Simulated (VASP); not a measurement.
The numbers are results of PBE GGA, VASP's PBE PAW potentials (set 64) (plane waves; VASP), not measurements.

A VASP calculation is set up with these files.

### POSCAR
```
HfO2(110) slab
1
    3.5867219486     0.0000000000    -0.0000000000
    0.0000000000     5.0723914574     0.0000000000
   -0.0000000000    -0.0000000000    25.7377006752
Hf O
6 12
Direct
  0.0000000000   0.0000000000   0.3258040000
  0.5000000000   0.5000000000   0.3954820000
  0.0000000000   0.0000000000   0.4651610000
  0.5000000000   0.5000000000   0.5348390000
  0.0000000000   0.0000000000   0.6045180000
  0.5000000000   0.5000000000   0.6741960000
  0.5000000000   0.2500000000   0.3258040000
  0.0000000000   0.2500000000   0.3954820000
  0.0000000000   0.7500000000   0.3954820000
  0.5000000000   0.7500000000   0.3258040000
  0.5000000000   0.2500000000   0.4651610000
  0.0000000000   0.2500000000   0.5348390000
  0.0000000000   0.7500000000   0.5348390000
  0.5000000000   0.7500000000   0.4651610000
  0.5000000000   0.2500000000   0.6045180000
  0.0000000000   0.2500000000   0.6741960000
  0.0000000000   0.7500000000   0.6741960000
  0.5000000000   0.7500000000   0.6045180000
```

File KPOINTS:
```
Automatic mesh
0
Gamma
6 4 1
0 0 0
```

INCAR:
```
NELM=100   ! most electronic steps
LWAVE=.TRUE.
LDIPOL=.TRUE.
PREC=Normal
LASPH=.TRUE.   ! aspherical one-centre terms
LREAL=Auto   ! projection in real space or not
LCHARG=.FALSE.
EDIFFG=-0.03
DIPOL=0.5 0.5 0.5
EDIFF=1E-5   ! SCF stop (eV)
ISIF=2
IDIPOL=3
NSW=50   ! most ionic steps
SIGMA=0.05   ! width (eV)
GGA=PE   ! PBE
IBRION=2   ! conjugate gradients
NELMIN=4
ALGO=Normal
LMAXMIX=6
ISMEAR=0   ! Gaussian
SYSTEM=HfO2(110) slab
ENCUT=450   ! plane-wave cut-off (eV)
```

POTCAR, in this order: Hf_pv O (PBE.64 set). Program: vasp_std.

Output

File OSZICAR:
```
...
DAV:   2    -0.178649307446E+03   -0.13754E-03   -0.15909E-03  2114   0.154E-01    0.101E-01
DAV:   3    -0.178649306506E+03    0.93914E-06   -0.39497E-05  1914   0.331E-02    0.525E-02
DAV:   4    -0.178649313624E+03   -0.71172E-05   -0.16270E-05  1489   0.200E-02
   9 F= -.17864931E+03 E0= -.17864931E+03  d E =-.119425E-01
       N       E                     dE             d eps       ncg     rms          rms(c)
DAV:   1    -0.178648880370E+03    0.42614E-03   -0.16030E+00  1912   0.498E+00    0.107E+00
DAV:   2    -0.178650864297E+03   -0.19839E-02   -0.29877E-02  2241   0.719E-01    0.720E-01
DAV:   3    -0.178650445138E+03    0.41916E-03   -0.18339E-03  2356   0.248E-01    0.282E-01
DAV:   4    -0.178650446027E+03   -0.88821E-06   -0.65800E-04  2250   0.103E-01    0.967E-02
DAV:   5    -0.178650440114E+03    0.59124E-05   -0.57104E-05  2036   0.408E-02
  10 F= -.17865044E+03 E0= -.17865044E+03  d E =-.112649E-02
       N       E                     dE             d eps       ncg     rms          rms(c)
DAV:   1    -0.178650730667E+03   -0.28464E-03   -0.19499E-01  1936   0.174E+00    0.371E-01
DAV:   2    -0.178650979977E+03   -0.24931E-03   -0.35695E-03  2248   0.248E-01    0.247E-01
DAV:   3    -0.178650937112E+03    0.42865E-04   -0.21747E-04  2362   0.859E-02    0.963E-02
DAV:   4    -0.178650941354E+03   -0.42424E-05   -0.78955E-05  2210   0.359E-02
  11 F= -.17865094E+03 E0= -.17865094E+03  d E =-.162773E-02
       N       E                     dE             d eps       ncg     rms          rms(c)
DAV:   1    -0.178650946514E+03   -0.94016E-05   -0.43582E-01  1896   0.271E+00    0.440E-01
DAV:   2    -0.178651914789E+03   -0.96828E-03   -0.12743E-02  2164   0.469E-01    0.238E-01
DAV:   3    -0.178651866078E+03    0.48711E-04   -0.55666E-04  2353   0.112E-01    0.126E-01
DAV:   4    -0.178651847996E+03    0.18082E-04   -0.12756E-04  2234   0.489E-02    0.662E-02
DAV:   5    -0.178651844495E+03    0.35009E-05   -0.50766E-05  1978   0.485E-02
  12 F= -.17865184E+03 E0= -.17865184E+03  d E =-.903141E-03
       N       E                     dE             d eps       ncg     rms          rms(c)
DAV:   1    -0.178651546983E+03    0.30101E-03   -0.15708E-01  1896   0.163E+00    0.264E-01
DAV:   2    -0.178651899093E+03   -0.35211E-03   -0.45373E-03  2156   0.278E-01    0.136E-01
DAV:   3    -0.178651885007E+03    0.14086E-04   -0.18666E-04  2394   0.636E-02    0.759E-02
DAV:   4    -0.178651878935E+03    0.60728E-05   -0.37508E-05  1922   0.270E-02
  13 F= -.17865188E+03 E0= -.17865188E+03  d E =-.937580E-03
       N       E                     dE             d eps       ncg     rms          rms(c)
DAV:   1    -0.178651918720E+03   -0.33713E-04   -0.29103E-01  1896   0.220E+00    0.207E-01
DAV:   2    -0.178652568296E+03   -0.64958E-03   -0.72762E-03  2008   0.328E-01    0.128E-01
DAV:   3    -0.178652532025E+03    0.36271E-04   -0.17089E-04  2253   0.653E-02    0.882E-02
DAV:   4    -0.178652521052E+03    0.10973E-04   -0.94489E-05  1932   0.494E-02    0.466E-02
DAV:   5    -0.178652522773E+03   -0.17202E-05   -0.31678E-05  1737   0.271E-02
  14 F= -.17865252E+03 E0= -.17865252E+03  d E =-.643838E-03
       N       E                     dE             d eps       ncg     rms          rms(c)
DAV:   1    -0.178648317723E+03    0.42033E-02   -0.26188E+00  1896   0.659E+00    0.614E-01
DAV:   2    -0.178654088107E+03   -0.57704E-02   -0.65075E-02  1896   0.981E-01    0.382E-01
DAV:   3    -0.178653778532E+03    0.30958E-03   -0.15104E-03  2249   0.191E-01    0.258E-01
DAV:   4    -0.178653674492E+03    0.10404E-03   -0.86760E-04  2250   0.150E-01    0.134E-01
DAV:   5    -0.178653685338E+03   -0.10846E-04   -0.30783E-04  2458   0.799E-02    0.623E-02
DAV:   6    -0.178653677743E+03    0.75948E-05   -0.93360E-05  2249   0.461E-02
  15 F= -.17865368E+03 E0= -.17865368E+03  d E =-.179881E-02
       N       E                     dE             d eps       ncg     rms          rms(c)
DAV:   1    -0.178631264751E+03    0.22421E-01   -0.10477E+01  1896   0.132E+01    0.123E+00
DAV:   2    -0.178654821555E+03   -0.23557E-01   -0.26691E-01  1896   0.198E+00    0.772E-01
DAV:   3    -0.178653476451E+03    0.13451E-02   -0.63947E-03  2212   0.397E-01    0.515E-01
DAV:   4    -0.178653055195E+03    0.42126E-03   -0.36741E-03  2249   0.302E-01    0.273E-01
DAV:   5    -0.178653103624E+03   -0.48429E-04   -0.13105E-03  2420   0.164E-01    0.133E-01
DAV:   6    -0.178653061821E+03    0.41804E-04   -0.46331E-04  2489   0.102E-01    0.473E-02
DAV:   7    -0.178653067234E+03   -0.54128E-05   -0.59686E-05  1988   0.324E-02
  16 F= -.17865307E+03 E0= -.17865307E+03  d E =-.118830E-02
       N       E                     dE             d eps       ncg     rms          rms(c)
DAV:   1    -0.178644372856E+03    0.86890E-02   -0.46831E+00  1896   0.880E+00    0.799E-01
DAV:   2    -0.178654573077E+03   -0.10200E-01   -0.11442E-01  1918   0.130E+00    0.497E-01
DAV:   3    -0.178654096983E+03    0.47609E-03   -0.25829E-03  2283   0.244E-01    0.342E-01
DAV:   4    -0.178653912063E+03    0.18492E-03   -0.14437E-03  2227   0.199E-01    0.178E-01
DAV:   5    -0.178653925727E+03   -0.13664E-04   -0.49500E-04  2473   0.101E-01    0.757E-02
DAV:   6    -0.178653921733E+03    0.39938E-05   -0.11739E-04  2297   0.521E-02    0.304E-02
DAV:   7    -0.178653921494E+03    0.23885E-06   -0.15860E-05  1546   0.211E-02
  17 F= -.17865392E+03 E0= -.17865392E+03  d E =-.204256E-02
       N       E                     dE             d eps       ncg     rms          rms(c)
DAV:   1    -0.178653738483E+03    0.18325E-03   -0.70315E-01  1896   0.346E+00    0.435E-01
DAV:   2    -0.178654843125E+03   -0.11046E-02   -0.14513E-02  2205   0.499E-01    0.396E-01
DAV:   3    -0.178654706827E+03    0.13630E-03   -0.45508E-04  2393   0.128E-01    0.275E-01
DAV:   4    -0.178654569189E+03    0.13764E-03   -0.50980E-04  2401   0.171E-01    0.598E-02
DAV:   5    -0.178654577205E+03   -0.80160E-05   -0.30625E-04  2267   0.818E-02    0.551E-02
DAV:   6    -0.178654577691E+03   -0.48533E-06   -0.54677E-05  1994   0.330E-02
  18 F= -.17865458E+03 E0= -.17865458E+03  d E =-.656197E-03
       N       E                     dE             d eps       ncg     rms          rms(c)
DAV:   1    -0.178654594398E+03   -0.17193E-04   -0.31283E-02  1904   0.729E-01    0.946E-02
DAV:   2    -0.178654642540E+03   -0.48141E-04   -0.64161E-04  2234   0.106E-01    0.894E-02
DAV:   3    -0.178654637234E+03    0.53053E-05   -0.20055E-05  1529   0.277E-02    0.629E-02
DAV:   4    -0.178654632543E+03    0.46913E-05   -0.32653E-05  1906   0.427E-02
  19 F= -.17865463E+03 E0= -.17865463E+03  d E =-.711049E-03
       N       E                     dE             d eps       ncg     rms          rms(c)
DAV:   1    -0.178654328422E+03    0.30881E-03   -0.15620E-01  1896   0.165E+00    0.410E-01
DAV:   2    -0.178654730745E+03   -0.40232E-03   -0.58231E-03  2274   0.304E-01    0.187E-01
DAV:   3    -0.178654697742E+03    0.33003E-04   -0.24252E-04  2340   0.701E-02    0.101E-01
DAV:   4    -0.178654685213E+03    0.12530E-04   -0.51198E-05  2034   0.313E-02    0.245E-02
DAV:   5    -0.178654684269E+03    0.94383E-06   -0.11055E-05  1460   0.162E-02
  20 F= -.17865468E+03 E0= -.17865468E+03  d E =-.517257E-04
       N       E                     dE             d eps       ncg     rms          rms(c)
DAV:   1    -0.178654700115E+03   -0.14903E-04   -0.31741E-02  1896   0.743E-01    0.184E-01
DAV:   2    -0.178654783295E+03   -0.83179E-04   -0.11952E-03  2251   0.139E-01    0.808E-02
DAV:   3    -0.178654779149E+03    0.41454E-05   -0.53295E-05  2106   0.335E-02    0.428E-02
DAV:   4    -0.178654778920E+03    0.22907E-06   -0.10318E-05  1434   0.141E-02
  21 F= -.17865478E+03 E0= -.17865478E+03  d E =-.146377E-03
```

File OUTCAR:
```
------------------------ aborting loop because EDIFF is reached ----------------------------------------
  FORCE on cell =-STRESS in cart. coord.  units (eV):
  Direction    XX          YY          ZZ          XY          YZ          ZX
  --------------------------------------------------------------------------------------
  Total      -15.2604726      5.3363762     -1.7921654      0.0000000      0.0000000      0.0000000
  in kB      -52.2153684     18.2589921     -6.1320891      0.0000000      0.0000000      0.0000000
  external PRESSURE =     -13.3628218 kB  Pullay stress =       0.0000000 kB
  volume of cell :      468.25
      direct lattice vectors                 reciprocal lattice vectors
     3.586721949  0.000000000  0.000000000     0.278806112  0.000000000  0.000000000
     0.000000000  5.072391457  0.000000000     0.000000000  0.197145668  0.000000000
     0.000000000  0.000000000 25.737700675     0.000000000  0.000000000  0.038853510
 POSITION                                       TOTAL-FORCE (eV/Angst)
 -----------------------------------------------------------------------------------
      0.00000      0.00000      8.61252        -0.000000     -0.000000      0.005524
      1.79336      2.53620      9.92892        -0.000000     -0.000000     -0.007762
      0.00000      0.00000     12.11447        -0.000000     -0.000000     -0.006554
      1.79336      2.53620     13.62323        -0.000000     -0.000000      0.006554
      0.00000      0.00000     15.80878        -0.000000     -0.000000      0.007762
      1.79336      2.53620     17.12518        -0.000000     -0.000000     -0.005524
      1.79336      1.21610      8.32418        -0.000000      0.003649     -0.001158
      0.00000      1.28650     10.16181        -0.000000      0.000588     -0.005806
      0.00000      3.78589     10.16181        -0.000000     -0.000588     -0.005806
      1.79336      3.85629      8.32418         0.000000     -0.003649     -0.001158
      1.79336      1.25809     11.96048        -0.000000      0.001578     -0.001683
      0.00000      1.27810     13.77722        -0.000000     -0.001578      0.001683
      0.00000      3.79429     13.77722        -0.000000      0.001578      0.001683
      1.79336      3.81430     11.96048        -0.000000     -0.001578     -0.001683
      1.79336      1.24970     15.57589        -0.000000     -0.000588      0.005806
      0.00000      1.32010     17.41352        -0.000000     -0.003649      0.001158
      0.00000      3.75229     17.41352        -0.000000      0.003649      0.001158
      1.79336      3.82269     15.57589        -0.000000      0.000588      0.005806
 -----------------------------------------------------------------------------------
    total drift:                                0.000000      0.000000     -0.000000
  FREE ENERGIE OF THE ION-ELECTRON SYSTEM (eV)
  ---------------------------------------------------
  free  energy   TOTEN  =      -178.6547789202 eV

  energy  without entropy=     -178.6547789202  energy(sigma->0) =     -178.65477892

 reached required accuracy - stopping structural energy minimisation
```
(Selected blocks of OUTCAR.)

**CONTCAR**
```
HfO2(110) slab
   1.00000000000000
     3.5867219486000002    0.0000000000000000    0.0000000000000000
     0.0000000000000000    5.0723914574000002    0.0000000000000000
     0.0000000000000000    0.0000000000000000   25.7377006751999993
  Hf              O
     6    12
Direct
     0.0000000000000000    0.0000000000000000    0.3346265956681015
     0.5000000000000000    0.5000000000000000    0.3857732731224980
     0.0000000000000000    0.0000000000000000    0.4706897389818852
     0.5000000000000000    0.5000000000000000    0.5293102610181150
     0.0000000000000000    0.0000000000000000    0.6142267268775020
     0.5000000000000000    0.5000000000000000    0.6653734043318986
     0.5000000000000000    0.2397486305289611    0.3234237958498266
     0.0000000000000000    0.2536275967353356    0.3948221395290241
     0.0000000000000000    0.7463724032646644    0.3948221395290241
     0.5000000000000000    0.7602513694710389    0.3234237958498266
     0.5000000000000000    0.2480273414488102    0.4647066756173200
     0.0000000000000000    0.2519726585511899    0.5352933243826805
     0.0000000000000000    0.7480273414488103    0.5352933243826805
     0.5000000000000000    0.7519726585511897    0.4647066756173200
     0.5000000000000000    0.2463724032646643    0.6051778604709761
     0.0000000000000000    0.2602513694710389    0.6765762041501734
     0.0000000000000000    0.7397486305289611    0.6765762041501734
     0.5000000000000000    0.7536275967353356    0.6051778604709761
```

OUTCAR:
```
 val. band max:       -1.0282662156   @ k =   0.0000   0.0000   0.0000

 cond. band min:       2.1945722875   @ k =   0.1667   0.0000   0.0000


 Fermi energy:        -0.7591978222

 k-point     1 :       0.0000    0.0000    0.0000
  band No.  band energies     occupation
      1     -31.6143      2.00000
      2     -31.6133      2.00000
      3     -31.5982      2.00000
      4     -31.5873      2.00000
      5     -31.3986      2.00000
      6     -31.2701      2.00000
      7     -31.2538      2.00000
      8     -31.2043      2.00000
      9     -31.2024      2.00000
     10     -31.1793      2.00000
     11     -31.1223      2.00000
     12     -31.1170      2.00000
     13     -31.0992      2.00000
     14     -31.0992      2.00000
     15     -31.0389      2.00000
     16     -31.0334      2.00000
     17     -31.0330      2.00000
     18     -31.0037      2.00000
     19     -19.9449      2.00000
     20     -19.6138      2.00000
     21     -18.8814      2.00000
     22     -18.3817      2.00000
     23     -18.2842      2.00000
     24     -18.2470      2.00000
     25     -18.1448      2.00000
     26     -18.1278      2.00000
     27     -17.6524      2.00000
     28     -17.3677      2.00000
     29     -17.1016      2.00000
     30     -17.0807      2.00000
     31      -7.6393      2.00000
     32      -7.2223      2.00000
     33      -6.6292      2.00000
     34      -6.6001      2.00000
     35      -6.4619      2.00000
     36      -6.3591      2.00000
     37      -6.2343      2.00000
     38      -5.7867      2.00000
     39      -5.7791      2.00000
     40      -5.6433      2.00000
     41      -5.3801      2.00000
     42      -5.3795      2.00000
     43      -5.1775      2.00000
     44      -4.8873      2.00000
     45      -4.8368      2.00000
     46      -4.6155      2.00000
     47      -4.1701      2.00000
     48      -4.1504      2.00000
     49      -4.0864      2.00000
     50      -3.8207      2.00000
     51      -3.6072      2.00000
...
```

At this cut-off the stress carries a Pulay error, which pulls relaxed volumes low. Unless said otherwise, spin-orbit coupling is left out, though it shifts the bands of the heavy elements here.

The cell is a thin slab with vacuum, built from HfO2 (fluorite, the high-temperature cubic form, which is unstable at 0 K; the monoclinic form is the stable one): (110) face.
